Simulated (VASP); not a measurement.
A convergence study with VASP on Mg₂Ge (antifluorite): a few settings are varied, all else stays as given below, so the limit is that of these other settings. The cell's lengths are 1 % over those of the tabulated start and one atom is moved, so it is off equilibrium.

```
Mg2Ge
1.0
    0.00000     3.22695     3.22695
    3.22695     0.00000     3.22695
    3.22695     3.22695     0.00000
Mg Ge
2 1
Direct
  0.25000   0.25000   0.25000
  0.75000   0.75000   0.75000
  0.99061   0.00939   0.00939
```

These are PBE GGA, VASP's PBE PAW potentials (set 64) (plane waves; VASP) values and carry that method's errors. The last row used: ADDGRID = .TRUE., 500 eV cut-off, 7×7×7 Γ-centred mesh, Gaussian smearing of 0.050 eV, potentials Mg Ge_d.

Gaps are read on the run's mesh, which can miss a band edge.

```csv
setting,E (eV/atom),pressure (GPa),gap on the mesh (eV),plane waves
"ADDGRID = unset, ENCUT = 200, PREC = Low",-2.1884,-49.13,0.294,444
"ADDGRID = unset, ENCUT = 200, PREC = Normal",[?],[?],0.294,444
"ADDGRID = .TRUE., ENCUT = 200, PREC = Normal",-2.1880,-49.14,0.294,444
"ADDGRID = .TRUE., ENCUT = 200, PREC = Accurate",-2.1892,-49.07,0.295,444
"ADDGRID = unset, ENCUT = 300, PREC = Low",-2.7794,-1.31,0.304,821
"ADDGRID = unset, ENCUT = 300, PREC = Normal",[?],-1.35,0.304,821
"ADDGRID = .TRUE., ENCUT = 300, PREC = Normal",-2.7790,-1.34,0.304,821
"ADDGRID = .TRUE., ENCUT = 300, PREC = Accurate",-2.7788,-1.35,0.304,821
"ADDGRID = unset, ENCUT = 400, PREC = Low",-2.7803,-0.92,0.304,1243
"ADDGRID = unset, ENCUT = 400, PREC = Normal",-2.7800,-0.95,0.304,1243
"ADDGRID = .TRUE., ENCUT = 400, PREC = Normal",-2.7800,-0.95,0.304,1243
"ADDGRID = .TRUE., ENCUT = 400, PREC = Accurate",-2.7800,-0.95,0.304,1243
"ADDGRID = unset, ENCUT = 500, PREC = Low",-2.7804,-0.84,0.304,1729
"ADDGRID = unset, ENCUT = 500, PREC = Normal",-2.7800,-0.86,0.304,1729
"ADDGRID = .TRUE., ENCUT = 500, PREC = Normal",-2.7800,-0.86,0.304,1729
"ADDGRID = .TRUE., ENCUT = 500, PREC = Accurate",-2.7800,-0.86,0.304,1729
```

Question: Complete the blanks.

Answer: 
- ADDGRID = unset, ENCUT = 300, PREC = Normal, E (eV/atom): -2.7791
- ADDGRID = unset, ENCUT = 200, PREC = Normal, E (eV/atom): -2.1882
- ADDGRID = unset, ENCUT = 200, PREC = Normal, pressure (GPa): -49.15

Left out are rungs that failed or repeat a setting and relaxations that didn't move; long series are thinned to 24 rows.

The compound is Mg2Ge in the antifluorite structure. The cell was not relaxed at this level, it is distorted from the ideal structure.
